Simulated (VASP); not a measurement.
Calculation: PBEsol GGA, VASP's PBE PAW potentials (set 64) (plane waves; VASP 6.6.1).

VASP input:

### POSCAR
```
TaC
1
    0.0000000000     2.2217117846     2.2217117846
    2.2217117846     0.0000000000     2.2217117846
    2.2217117846     2.2217117846     0.0000000000
Ta C
1 1
Direct
  0.0000000000   0.0000000000   0.0000000000
  0.5000000000   0.5000000000   0.5000000000
```

**INCAR**
```
ALGO = Normal
EDIFF = 1E-7
ENCUT = 520
GGA = PS
ISIF = 2
ISMEAR = 1
LASPH = .TRUE.
LCHARG = .FALSE.
LMAXMIX = 6
LREAL = .FALSE.
LWAVE = .FALSE.
NELM = 100
PREC = Accurate
SIGMA = 0.1
SYSTEM = TaC
```

### KPOINTS
```
Automatic mesh
0
Gamma
14 14 14
0 0 0
```

POTCAR, in this order: Ta_pv C (PBE.64 set). Program: vasp_std.

The resulting files:

File OUTCAR:
```
 ion  position               nearest neighbor table
   1  0.000  0.000  0.000-   2 2.22   2 2.22   2 2.22   2 2.22   2 2.22   2 2.22
   2  0.500  0.500  0.500-   1 2.22   1 2.22   1 2.22   1 2.22   1 2.22   1 2.22
  LATTYP: Found a face centered cubic cell.
 ALAT       =     4.4434235692
 Subroutine PRICEL returns:
 Original cell was already a primitive cell.
 Subroutine GETGRP returns: Found 48 space group operations
The static configuration has the point symmetry O_h .
The dynamic configuration has the point symmetry O_h .
 Subroutine INISYM returns: Found 48 space group operations
 Subroutine IBZKPT returns following result:
 Found    104 irreducible k-points:

 Following reciprocal coordinates:
            Coordinates               Weight
  0.000000  0.000000  0.000000      1.000000
  0.071429  0.000000  0.000000      8.000000
  0.142857  0.000000  0.000000      8.000000
  0.214286  0.000000  0.000000      8.000000
  0.285714  0.000000  0.000000      8.000000
  0.357143  0.000000  0.000000      8.000000
  0.428571  0.000000  0.000000      8.000000
  0.500000  0.000000  0.000000      4.000000
  0.071429  0.071429  0.000000      6.000000
  0.142857  0.071429  0.000000     24.000000
  0.214286  0.071429  0.000000     24.000000
  0.285714  0.071429  0.000000     24.000000
  0.357143  0.071429  0.000000     24.000000
  0.428571  0.071429  0.000000     24.000000
  0.500000  0.071429  0.000000     24.000000
 -0.428571  0.071429  0.000000     24.000000
 -0.357143  0.071429  0.000000     24.000000
 -0.285714  0.071429  0.000000     24.000000
 -0.214286  0.071429  0.000000     24.000000
 -0.142857  0.071429  0.000000     24.000000
 -0.071429  0.071429  0.000000     12.000000
  0.142857  0.142857  0.000000      6.000000
  0.214286  0.142857  0.000000     24.000000
  0.285714  0.142857  0.000000     24.000000
  0.357143  0.142857  0.000000     24.000000
  0.428571  0.142857  0.000000     24.000000
  0.500000  0.142857  0.000000     24.000000
 -0.428571  0.142857  0.000000     24.000000
 -0.357143  0.142857  0.000000     24.000000
 -0.285714  0.142857  0.000000     24.000000
 -0.214286  0.142857  0.000000     24.000000
 -0.142857  0.142857  0.000000     12.000000
  0.214286  0.214286  0.000000      6.000000
  0.285714  0.214286  0.000000     24.000000
  0.357143  0.214286  0.000000     24.000000
  0.428571  0.214286  0.000000     24.000000
  0.500000  0.214286  0.000000     24.000000
 -0.428571  0.214286  0.000000     24.000000
 -0.357143  0.214286  0.000000     24.000000
 -0.285714  0.214286  0.000000     24.000000
   k-points           NKPTS =    104   k-points in BZ     NKDIM =    104   number of bands    NBANDS=     11
   number of dos      NEDOS =    301   number of ions     NIONS =      2
   total plane-waves  NPLWV =  13824
   dimension x,y,z NGX =    24 NGY =   24 NGZ =   24
   dimension x,y,z NGXF=    48 NGYF=   48 NGZF=   48
   ions per type =               1   1
   PREC   = accura    normal or accurate (medium, high low for compatibility)
   ISTART =      0    job   : 0-new  1-cont  2-samecut
   ICHARG =      2    charge: 1-file 2-atom 10-const
   ISPIN  =      1    spin polarized calculation?
   LNONCOLLINEAR =      F non collinear calculations
   LSORBIT =      F    spin-orbit coupling
   INIWAV =      1    electr: 0-lowe 1-rand  2-diag
   ENCUT  =  520.0 eV  38.22 Ry    6.18 a.u.   5.84  5.84  5.84*2*pi/ulx,y,z
   NELM   =    100;   NELMIN=  2; NELMDL= -5     # of ELM steps
   EDIFF  = 0.1E-06   stopping-criterion for ELM
   LREAL  =      F    real-space projection
   NLSPLINE    = F    spline interpolate recip. space projectors
   LMAXMIX     =    6 max onsite mixed and CHGCAR
...
```

### OSZICAR
```
       N       E                     dE             d eps       ncg     rms          rms(c)
DAV:   1     0.757044398962E+02    0.75704E+02   -0.82944E+03  2296   0.133E+03
DAV:   2    -0.236445329141E+02   -0.99349E+02   -0.95259E+02  2628   0.319E+02
DAV:   3    -0.267285308575E+02   -0.30840E+01   -0.30344E+01  2966   0.508E+01
DAV:   4    -0.267678603820E+02   -0.39330E-01   -0.39206E-01  2679   0.519E+00
DAV:   5    -0.267685064912E+02   -0.64611E-03   -0.64543E-03  2922   0.525E-01    0.258E+01
DAV:   6    -0.236151217832E+02    0.31534E+01   -0.14559E+01  2498   0.307E+01    0.102E+01
DAV:   7    -0.235482861644E+02    0.66836E-01   -0.31055E-01  2534   0.504E+00    0.604E+00
DAV:   8    -0.235188363816E+02    0.29450E-01   -0.68578E-02  2458   0.241E+00    0.353E-01
DAV:   9    -0.235177577513E+02    0.10786E-02   -0.90060E-03  2627   0.621E-01    0.185E-01
DAV:  10    -0.235175214423E+02    0.23631E-03   -0.14126E-03  2563   0.358E-01    0.270E-02
DAV:  11    -0.235175103917E+02    0.11051E-04   -0.50183E-05  2680   0.786E-02    0.167E-02
DAV:  12    -0.235175093290E+02    0.10627E-05   -0.48279E-06  2686   0.230E-02    0.624E-03
DAV:  13    -0.235175092184E+02    0.11064E-06   -0.21404E-07  2314   0.576E-03    0.715E-04
DAV:  14    -0.235175092113E+02    0.71223E-08   -0.13893E-08  1228   0.115E-03
   1 F= -.23517509E+02 E0= -.23517418E+02  d E =-.273932E-03
```

File OUTCAR:
```
------------------------ aborting loop because EDIFF is reached ----------------------------------------
  FORCE on cell =-STRESS in cart. coord.  units (eV):
  Direction    XX          YY          ZZ          XY          YZ          ZX
  --------------------------------------------------------------------------------------
  Total        0.0006661      0.0006661      0.0006661      0.0000000      0.0000000      0.0000000
  in kB        0.0486566      0.0486566      0.0486566      0.0000000      0.0000000      0.0000000
  external PRESSURE =       0.0486566 kB  Pullay stress =       0.0000000 kB
  volume of cell :       21.93
      direct lattice vectors                 reciprocal lattice vectors
     0.000000000  2.221711785  2.221711785    -0.225051694  0.225051694  0.225051694
     2.221711785  0.000000000  2.221711785     0.225051694 -0.225051694  0.225051694
     2.221711785  2.221711785  0.000000000     0.225051694  0.225051694 -0.225051694
  FREE ENERGIE OF THE ION-ELECTRON SYSTEM (eV)
  ---------------------------------------------------
  free  energy   TOTEN  =       -23.5175092113 eV

  energy  without entropy=      -23.5172352793  energy(sigma->0) =      -23.51741790
```
(Selected blocks of OUTCAR.)

The compound is TaC in the rock salt structure. It was relaxed first. The electron count is odd and the run is not spin-polarised, which forces a metal.
